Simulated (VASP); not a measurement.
## SrAlO$_{3}$ (space group Pm-3m): computed properties

Level of theory: PBEsol GGA, VASP's PBE PAW potentials (set 64) (plane waves; VASP 6.6.1).

For SrAlO₃, the space group is Pm-3m (221). The cell comes out as a = b = c = 3.791 Å, α = β = γ = 90.00° and the volume per atom is 10.90 Å³/atom. The band gap (over mesh and band path) is none (metal, semimetal or under 0.01 eV), the cell moment is 0.90 μB and the band gap with spin-orbit coupling is none (metallic). The density is 4.95 g/cm³.

Space group Pm-3m (No. 221); a = 3.791 Å, b = 3.791 Å, c = 3.791 Å, α = 90.00°, β = 90.00°, γ = 90.00°

| atom | site | symmetry | x | y | z |
|---|---|---|---|---|---|
| Sr | 1a | m-3m | 0.0000 | 0.0000 | 0.0000 |
| Al | 1b | m-3m | 0.5000 | 0.5000 | 0.5000 |
| O | 3c | 4/mm.m | 0.0000 | 0.5000 | 0.5000 |

The run has a spin-polarised start. Other spin orders were not tried in this run.

The structure comes from a computed database's SrAlO3 entry (Pm-3m); how it stands against other phases isn't given here. It was relaxed first. Symmetry was kept, so distortions that lower it aren't found.
